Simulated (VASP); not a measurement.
Wanted: the native input for a VASP 6.6.1 run.

* Task: single point
* Functional: LDA
* Potentials or basis: VASP PAW LDA potentials, release 64 (Ru_pv, F)
* Cutoff: 520 eV
* k mesh: 7 × 7 × 7
* Occupations: gaussian, width 0.05 eV
* Spin: collinear spin, random start
* Starting moments: [-0.05, 0.0, 0.0] μB
* Hubbard terms: Ru d U = 3 eV
* Further INCAR settings: ALGO = Fast; EDIFF = 1e-06

The structure of RuF2 lies in POSCAR:

```
RuF2
1.0
    0.0000000000      2.4087449400      2.4087449400
    2.4087449400      0.0000000000      2.4087449400
    2.4087449400      2.4087449400      0.0000000000
Ru F
1 2
Direct
    0.0000000000      0.0000000000      0.0000000000
    0.2500000000      0.2500000000      0.2500000000
    0.7500000000      0.7500000000      0.7500000000
```

The cell comes from a database or a generator and needn't be the stable form of this composition.

One way to write it, as run:

INCAR

```
SYSTEM = RuF2
PREC     = Accurate       ! precision mode
ENCUT    = 520            ! plane-wave cutoff, eV
EDIFF    = 1E-6           ! SCF threshold, eV
ISMEAR   = 0              ! smearing method
SIGMA    = 0.05           ! smearing width, eV
LREAL    = .False.        ! projectors in reciprocal space
LASPH    = .True.         ! aspherical terms in the spheres
NELM     = 60             ! most SCF steps
ALGO     = Fast           ! electronic algorithm
ISIF     = 2              ! what is computed and relaxed
LWAVE    = .False.        ! write WAVECAR
LCHARG   = .True.         ! write CHGCAR
ISPIN    = 2              ! spin polarisation
MAGMOM   = -0.05 0 0      ! initial moments
LORBIT   = 11             ! projections on sites
LMAXMIX  = 4              ! l up to which the mixer works
LDAU     = .True.         ! DFT+U
LDAUTYPE = 2            
LDAUL    = 2 -1           ! shell
LDAUU    = 3 0            ! U, eV
LDAUJ    = 0 0          
LDAUPRINT= 1            
LELF     = .True.         ! ELF
LVHAR    = .True.
```

KPOINTS

```
Automatic mesh
0
Gamma
  7 7 7
  0 0 0
```

Potentials or basis: VASP PAW LDA potentials, release 64 (Ru_pv, F).

Run with:

```console
$ cat potpaw_LDA.64/Ru_pv/POTCAR potpaw_LDA.64/F/POTCAR > POTCAR
$ mpirun -np 1 vasp_std > vasp.out
```

Results of the run:

| Quantity | Value |
| --- | --- |
| Pressure | 44.4 GPa |
| Band gap on the k mesh | none (metal or under the smearing width) |
| Net moment | 0.00 μB per cell |
| Valence electrons inside the program's atomic spheres | Ru 12.58; F 6.09 |

Caveat: the pressure on the cell as given is tens of GPa.

Wall time 53 s on 1 thread of Intel(R) Xeon(R) Platinum 8259CL CPU @ 2.50GHz (Skylake/Cascade Lake), with other jobs on the host, peak memory 0.15 GiB.
